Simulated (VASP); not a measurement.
Here is the system:

```
Y2CN2O2
1.0
    3.66940     0.00000     0.00000
   -1.83470     3.17779     0.00000
    0.00000     0.00000     8.10351
Y C N O
2 1 2 2
Direct
  0.33333   0.66667   0.67752
  0.66667   0.33333   0.32248
  0.00000   0.00000   0.00000
  0.00000   0.00000   0.15015
  0.00000   0.00000   0.84985
  0.33333   0.66667   0.39666
  0.66667   0.33333   0.60334
```

All values below come from PBEsol GGA, VASP's PBE PAW potentials (set 64) (plane waves; VASP 6.6.1). Settings: 400 eV cut-off, 7×7×3 Γ-centred mesh, Gaussian smearing of 0.010 eV, potentials Y_sv C N O.

At this cut-off the stress carries a Pulay error, which pulls relaxed volumes low.

Give the force on each atom (eV/Å).

```json
[
 {"atom": "Y1", "Fx": "0.000", "Fy": "0.000", "Fz": "0.050"},
 {"atom": "Y2", "Fx": "0.000", "Fy": "0.000", "Fz": "-0.050"},
 {"atom": "C3", "Fx": "0.000", "Fy": "0.000", "Fz": "0.000"},
 {"atom": "N4", "Fx": "0.000", "Fy": "0.000", "Fz": "1.618"},
 {"atom": "N5", "Fx": "0.000", "Fy": "0.000", "Fz": "-1.618"},
 {"atom": "O6", "Fx": "0.000", "Fy": "0.000", "Fz": "0.015"},
 {"atom": "O7", "Fx": "0.000", "Fy": "0.000", "Fz": "-0.015"}
]
```

Give the stress tensor in GPa (positive for a compressed cell).

```
-2.87   0.00   0.00
 0.00  -2.87   0.00
 0.00   0.00   3.69
```
The pressure is its mean diagonal, -0.68 GPa.

The structure comes from a computed database's Y2CN2O2 entry; how it stands against other phases isn't given here. The cell was not relaxed at this level.
